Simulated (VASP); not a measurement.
# Ga4H4Cl7 (a cell with a defect) in VASP: single point with r2SCAN

Aim: the single point of Ga4H4Cl7 (a cell with a defect) with r2SCAN.

Everything below comes from runs of VASP 6.6.1. Logs are shortened: lines on timing, memory, paths and dates and some standing lists are left out, and cuts for length are marked.

**1. The crystal as given**

The cell holds a defect, 15 atoms: a = 6.252 Å, b = 6.766 Å, c = 9.861 Å, α = 87.84°, β = 86.72°, γ = 62.05°.

The cell was built by a generator and needn't be a form met in nature.

**2. Single point, r2SCAN**

The input, POSCAR:

```
Ga4H4Cl7
1.0
    6.2521550000     -0.0236830000      0.0153530000
    3.1488580000     -5.9883980000     -0.0288130000
    0.5877870000     -0.0627450000     -9.8427800000
Ga Cl H
4 7 4
Direct
    0.2800970000      0.7996040000      0.4312420000
    0.9615010000      0.7366410000      0.0791660000
    0.6562370000      0.2687820000      0.5724130000
    0.0569220000      0.3230990000      0.9146790000
    0.9307900000      0.7846830000      0.4179250000
    0.2418370000      0.7804510000      0.0804160000
    0.7609690000      0.2192920000      0.9259340000
    0.4582350000      0.6393300000      0.6392240000
    0.9338770000      0.6255060000      0.8585860000
    0.5542590000      0.3699780000      0.3483770000
    0.0717860000      0.3772900000      0.1543120000
    0.4082360000      0.8744750000      0.3678510000
    0.7220180000      0.8559930000      0.1360380000
    0.6154230000      0.0831730000      0.6220930000
    0.2780890000      0.1061290000      0.8610790000
```

The input, INCAR.step1:

```
SYSTEM = Ga4H4Cl7
PREC = Accurate
ENCUT = 520
ISMEAR = 0
SIGMA = 0.0234
LREAL = Auto
LASPH = .True.
NELM = 100
NELECT = 106.0
NBANDS = 66
GGA = PE
ALGO = Normal
EDIFF = 1E-4
LWAVE = .True.
LCHARG = .False.
```

The input, INCAR.step2:

```
SYSTEM = Ga4H4Cl7
PREC = Accurate
ENCUT = 520
EDIFF = 1E-7
ISMEAR = 0
SIGMA = 0.0234
LREAL = Auto
LASPH = .True.
NELM = 100
ALGO = Normal
ISIF = 2
LWAVE = .False.
LCHARG = .True.
METAGGA = R2SCAN
LMIXTAU = .True.
LELF = .True.
LVHAR = .True.
NELECT = 106.0
NBANDS = 66
ISTART = 1
```

The input, KPOINTS:

```
Automatic mesh
0
Gamma
  3 3 2
  0 0.5 0.5
```

Potentials or basis: VASP PAW PBE potentials, release 64 (Ga_d, Cl, H).

Launch:

```sh
cat potpaw_PBE.64/Ga_d/POTCAR potpaw_PBE.64/Cl/POTCAR potpaw_PBE.64/H/POTCAR > POTCAR
cp INCAR.step1 INCAR
mpirun -np 1 vasp_std > vasp.out
cp INCAR.step2 INCAR
mpirun -np 1 vasp_std > vasp.out
```

OUTCAR:

```text
SYSTEM = Ga4H4Cl7
   PREC = Accurate
   ENCUT = 520
   EDIFF = 1E-7
   ISMEAR = 0
   LREAL = Auto
   LASPH = .True.
   NELM = 100
   ISIF = 2
   METAGGA = R2SCAN
   NELECT = 106.0
   ISTART = 1

 ion  position               nearest neighbor table
   1  0.280  0.800  0.431-  12 1.26   5 2.24   8 2.36  10 2.72
   2  0.962  0.737  0.079-  13 1.42   6 1.91  11 2.30   9 2.37
   3  0.656  0.269  0.572-  14 1.46   8 2.32  10 2.32
   4  0.057  0.323  0.915-  15 1.56   9 1.89   7 2.26  11 2.42
   5  0.931  0.785  0.418-   1 2.24
   6  0.242  0.780  0.080-   2 1.91
   7  0.761  0.219  0.926-   4 2.26
   8  0.458  0.639  0.639-   3 2.32   1 2.36
   9  0.934  0.626  0.859-   4 1.89   2 2.37
  10  0.554  0.370  0.348-   3 2.32   1 2.72
  11  0.072  0.377  0.154-   2 2.30   4 2.42
  12  0.408  0.874  0.368-   1 1.26
  13  0.722  0.856  0.136-   2 1.42
  14  0.615  0.083  0.622-   3 1.46
  15  0.278  0.106  0.861-   4 1.56

  Warning from LATTYP: Got some problem with cell dimensions!
  Tried to take original basis but could not verify dimensions!
  LATTYP: Found a triclinic cell.
 ALAT       =     6.2522187056
 B/A-ratio  =     1.0754350505
 C/A-ratio  =     1.5771224723
 COS(alpha) =     0.0153106347
 COS(beta)  =     0.0571824793
 COS(gamma) =     0.4581865337

  Lattice vectors:

 A1 = (  -6.2521550000,   0.0236830000,  -0.0153530000)
 A2 = (  -3.1032970000,  -5.9647150000,  -0.0441660000)
 A3 = (  -0.5877870000,   0.0627450000,   9.8427800000)

Analysis of symmetry for initial positions (statically):
=====================================================================
 Subroutine PRICEL returns:
 Original cell was already a primitive cell.

 Routine SETGRP: Setting up the symmetry group for a
 triclinic supercell.

 Subroutine GETGRP returns: Found  1 space group operations
 (whereof  1 operations were pure point group operations)
 out of a pool of  2 trial point group operations.

The static configuration has the point symmetry C_1 .

Analysis of symmetry for dynamics (positions and initial velocities):
=====================================================================
 Subroutine PRICEL returns:
 Original cell was already a primitive cell.

 Routine SETGRP: Setting up the symmetry group for a
 triclinic supercell.

 Subroutine GETGRP returns: Found  1 space group operations
 (whereof  1 operations were pure point group operations)
 out of a pool of  2 trial point group operations.

The dynamic configuration has the point symmetry C_1 .

 Subroutine INISYM returns: Found  1 space group operations
 (whereof  1 operations are pure point group operations),
 and found     1 'primitive' translations

----------------------------------------------------------------------------------------

                                     Primitive cell

  volume of cell :     367.8236

  direct lattice vectors                    reciprocal lattice vectors
     6.252155000 -0.023683000  0.015353000     0.160241678  0.084215852  0.009032392
     3.148858000 -5.988398000 -0.028813000    -0.000636364 -0.167329136  0.001028675
     0.587787000 -0.062745000 -9.842780000     0.000251812  0.000621188 -0.101586235

  length of vectors
     6.252218706  6.765873743  9.860514623     0.181249246  0.167333507  0.101588447

  position of ions in fractional coordinates (direct lattice)
     0.280097000  0.799604000  0.431242000
     0.961501000  0.736641000  0.079166000
     0.656237000  0.268782000  0.572413000
     0.056922000  0.323099000  0.914679000
     0.930790000  0.784683000  0.417925000
     0.241837000  0.780451000  0.080416000
     0.760969000  0.219292000  0.925934000
     0.458235000  0.639330000  0.639224000
     0.933877000  0.625506000  0.858586000
     0.554259000  0.369978000  0.348377000
     0.071786000  0.377290000  0.154312000
     0.408236000  0.874475000  0.367851000
     0.722018000  0.855993000  0.136038000
     0.615423000  0.083173000  0.622093000
     0.278089000  0.106129000  0.861079000

  ion indices of the primitive-cell ions
   primitive index   ion index
                 1           1
                 2           2
                 3           3
                 4           4
                 5           5
                 6           6
                 7           7
                 8           8
                 9           9
                10          10
                11          11
                12          12
                13          13
                14          14
                15          15

----------------------------------------------------------------------------------------

 KPOINTS: Automatic mesh

Automatic generation of k-mesh.
 Grid dimensions read from file:
 generate k-points for:    3    3    2

 Generating k-lattice:

  Cartesian coordinates                     Fractional coordinates (reciprocal lattice)
     0.053413893  0.028071951  0.003010797     0.333333333 -0.000000000 -0.000000000
    -0.000212121 -0.055776379  0.000342892    -0.000000000  0.333333333  0.000000000
     0.000125906  0.000310594 -0.050793118     0.000000000 -0.000000000  0.500000000

  Length of vectors
     0.060416415  0.055777836  0.050794223

  Shift w.r.t. Gamma in fractional coordinates (k-lattice)
     0.000000000  0.500000000  0.500000000

 Subroutine IBZKPT returns following result:
 ===========================================

 Found      9 irreducible k-points:

 Following reciprocal coordinates:
            Coordinates               Weight
  0.000000  0.166667  0.250000      2.000000
  0.333333  0.166667  0.250000      2.000000
 -0.333333  0.166667  0.250000      2.000000
  0.000000  0.500000  0.250000      2.000000
  0.333333  0.500000  0.250000      2.000000
 -0.333333  0.500000  0.250000      2.000000
  0.000000 -0.166667  0.250000      2.000000
  0.333333 -0.166667  0.250000      2.000000
 -0.333333 -0.166667  0.250000      2.000000
   k-points           NKPTS =      9   k-points in BZ     NKDIM =      9   number of bands    NBANDS=     66
   number of dos      NEDOS =    301   number of ions     NIONS =     15
   total plane-waves  NPLWV = 192000
   dimension x,y,z NGX =    48 NGY =   50 NGZ =   80
   dimension x,y,z NGXF=    96 NGYF=  100 NGZF=  160
   ions per type =               4   7   4
   NGX,Y,Z   is equivalent  to a cutoff of  12.76, 12.29, 13.49 a.u.
   NGXF,Y,Z  is equivalent  to a cutoff of  25.53, 24.57, 26.98 a.u.
 SYSTEM =  Ga4H4Cl7
   PREC   = accura    normal or accurate (medium, high low for compatibility)
   ISTART =      1    job   : 0-new  1-cont  2-samecut
   ICHARG =      0    charge: 1-file 2-atom 10-const
   ISPIN  =      1    spin polarized calculation?
   LNONCOLLINEAR =      F non collinear calculations
   LSORBIT =      F    spin-orbit coupling
   LASPH  =      T    aspherical Exc in radial PAW
   ENCUT  =  520.0 eV  38.22 Ry    6.18 a.u.  11.62 12.58 18.33*2*pi/ulx,y,z
   NELM   =    100;   NELMIN=  2; NELMDL=  0     # of ELM steps
   EDIFF  = 0.1E-06   stopping-criterion for ELM
   LREAL  =      T    real-space projection
   EDIFFG = 0.1E-05   stopping-criterion for IOM
   NSW    =      0    number of steps for IOM
   IBRION =     -1    ionic relax: 0-MD 1-quasi-New 2-CG
   NFREE  =      0    steps in history (QN), initial steepest desc. (CG)
   ISIF   =      2    stress and relaxation
   ISYM   =      2    0-nonsym 1-usesym 2-fastsym
   POTIM  = 0.5000    time-step for ionic-motion
   TEBEG  =    0.0;   TEEND  =   0.0 temperature during run
   PSTRESS=    0.0 pullay stress
   NELECT =     106.0000    total number of electrons
   NUPDOWN=      -1.0000    fix difference up-down
   EMIN   =  10.00;   EMAX   =-10.00  energy-range for DOS
   EFERMI =   0.00;   METHOD = LEGACY
   ISMEAR =     0;   SIGMA  =   0.02  broadening in eV -4-tet -1-fermi 0-gaus
   EFERMI_NEDOS =   21; number of points for ismear=-14 and -15
   IALGO  =     38    algorithm
   IMIX   =      4    mixing-type and parameters
     AMIX     =   0.40;   BMIX     =  1.00
     AMIX_MAG =   1.60;   BMIX_MAG =  1.00
  volume/ion in A,a.u.               =      24.52       165.48
  Fermi-wavevector in a.u.,A,eV,Ry     =   1.081343  2.043442 15.909336  1.169303
  Thomas-Fermi vector in A             =   2.217357
   LORBIT       =      0    0 simple, 1 ext, 2 COOP (PROOUT), +10 PAW based schemes
   METAGGA = R2SCAN    functional components
   LHFCALC =     F    Hartree Fock is set to
   AEXX    =    0.0000 exact exchange contribution
   IVDW    =     0    specifies the selected vdW correction
   LEPSILON=     F    determine dielectric tensor
   LRPA    =     F    only Hartree local field effects (RPA)
 non-spin polarized calculation
 Gauss-broadening in eV      SIGMA  =   0.02
  energy-cutoff  :      520.00
  volume of cell :      367.82
 maximum number of plane-waves:      9927
 NGX is ok and might be reduce to    48
   NGX = 23   NGY = 25   NGZ = 37

 number of electron     106.0000020 magnetization

 Free energy of the ion-electron system (eV)
  ---------------------------------------------------
  ext. energy  EPLUGINS =         0.00000000
  ---------------------------------------------------
  free energy    TOTEN  =      -106.46465270 eV

  energy without entropy =     -106.46465270  energy(sigma->0) =     -106.46465270

 E-fermi :   3.0211     XC(G=0):  -8.0205

 val. band max:        2.8982485878   @ k =   0.0000   0.5000   0.2500
 cond. band min:       3.2252070724   @ k =   0.3333  -0.1667   0.2500
 fundamental gap:      0.3269584846
 Fermi energy:         3.0210513142

 k-point     1 :       0.0000    0.1667    0.2500
  band No.  band energies     occupation
      1     -19.3346      2.00000
      2     -18.1003      2.00000
      3     -17.0050      2.00000
      4     -16.3102      2.00000
      5     -16.2314      2.00000
      6     -16.0694      2.00000
[... 57 lines left out ...]
     64       6.5401      0.00000
     65       6.7618      0.00000

 k-point     2 :       0.3333    0.1667    0.2500
  band No.  band energies     occupation
      1     -19.3334      2.00000
      2     -18.0961      2.00000
      3     -17.0034      2.00000
      4     -16.3083      2.00000
      5     -16.2267      2.00000
      6     -16.0695      2.00000
[... 57 lines left out ...]
     64       6.5104      0.00000
     65       6.9125      0.00000

 k-point     3 :      -0.3333    0.1667    0.2500
  band No.  band energies     occupation
      1     -19.3329      2.00000
      2     -18.0953      2.00000
      3     -17.0031      2.00000
      4     -16.3073      2.00000
      5     -16.2271      2.00000
      6     -16.0693      2.00000
[... 397 lines left out ...]
     64       6.5921      0.00000
     65       7.0781      0.00000

 k-point     9 :      -0.3333   -0.1667    0.2500
  band No.  band energies     occupation
      1     -19.3334      2.00000
      2     -18.0961      2.00000
      3     -17.0034      2.00000
      4     -16.3085      2.00000
      5     -16.2264      2.00000
      6     -16.0694      2.00000
[... 57 lines left out ...]
     64       6.5319      0.00000
     65       6.8136      0.00000
 [bands above 65 left out]

------------------------ aborting loop because EDIFF is reached ----------------------------------------

  FORCE on cell =-STRESS in cart. coord.  units (eV):
  Direction    XX          YY          ZZ          XY          YZ          ZX
  --------------------------------------------------------------------------------------
  -------------------------------------------------------------------------------------
  Total       22.4879304     23.5135202     10.8183729     -5.9732144     -5.8100050      4.6943010
  in kB       97.9536090    102.4209040     47.1229968    -26.0183082    -25.3073958     20.4475785
  external PRESSURE =      82.4991699 kB  Pullay stress =       0.0000000 kB

 VOLUME and BASIS-vectors are now :
 -----------------------------------------------------------------------------
  energy-cutoff  :      520.00
  volume of cell :      367.82
      direct lattice vectors                 reciprocal lattice vectors
     6.252155000 -0.023683000  0.015353000     0.160241678  0.084215852  0.009032392
     3.148858000 -5.988398000 -0.028813000    -0.000636364 -0.167329136  0.001028675
     0.587787000 -0.062745000 -9.842780000     0.000251812  0.000621188 -0.101586235

 POSITION                                       TOTAL-FORCE (eV/Angst)
 -----------------------------------------------------------------------------------
      4.52253     -4.82204     -4.26336        -6.643459      2.408918     -4.575166
      8.37756     -4.43904     -0.78568        -3.632149      0.963636     -0.496323
      5.28571     -1.66103     -5.63180         3.741333      0.433836      0.748123
      1.91091     -1.99359     -9.01142        -1.190036      8.302036     -1.836782
      8.53595     -4.74726     -4.12186         0.845619      0.449200      0.270801
      4.01680     -4.68442     -0.81029         5.518620     -0.620824      0.109923
      5.99247     -1.38933     -9.10840        -0.062673     -0.279876     -0.106255
      5.25384     -3.87952     -6.30313        -0.762109     -1.084306     -0.084003
      8.31304     -3.82177     -8.45456         0.541909     -6.977217      2.792842
      4.83509     -2.25056     -3.43115        -0.593338     -0.615338      0.224985
      1.72755     -2.27075     -1.52863         0.045069      0.420927      0.470751
      5.52217     -5.26945     -3.63961         5.800449     -2.668879      3.988451
      7.28953     -5.15166     -1.35257        -1.653203     -1.161443     -0.530232
      4.47528     -0.55168     -6.11607        -2.158256      1.017565     -0.805077
      2.57897     -0.69616     -8.47420         0.202224     -0.588235     -0.172039
 -----------------------------------------------------------------------------------
    total drift:                               -0.010911     -0.004527     -0.031225

  FREE ENERGIE OF THE ION-ELECTRON SYSTEM (eV)
  ---------------------------------------------------
  free  energy   TOTEN  =      -106.4646527020 eV

  energy  without entropy=     -106.4646527020  energy(sigma->0) =     -106.46465270
```

Wall time 13 min (1 thread of Intel Xeon Platinum 8488C (Sapphire Rapids), shared host); peak memory 0.55 GiB.

What came out:

```
Free energy            : -106.4647 eV
Largest force          : 8.586 eV/Å
Band gap on the k mesh : 0.33 eV, indirect (least direct gap 0.58 eV)
```

Forces in eV/Å, atoms in the order of the input:
```
Ga  -6.643  2.409 -4.575
Ga  -3.632  0.964 -0.496
Ga   3.741  0.434  0.748
Ga  -1.190  8.302 -1.837
Cl   0.846  0.449  0.271
Cl   5.519 -0.621  0.110
Cl  -0.063 -0.280 -0.106
Cl  -0.762 -1.084 -0.084
Cl   0.542 -6.977  2.793
Cl  -0.593 -0.615  0.225
Cl   0.045  0.421  0.471
H    5.800 -2.669  3.988
H   -1.653 -1.161 -0.530
H   -2.158  1.018 -0.805
H    0.202 -0.588 -0.172
```

Caveat: the cell carries a net charge on a neutralising background, which shifts energy and pressure; the cell is charged against a uniform background, so pressure and absolute levels hang on convention; the PAW data sets were made with another functional, which shifts forces and pressure a little.
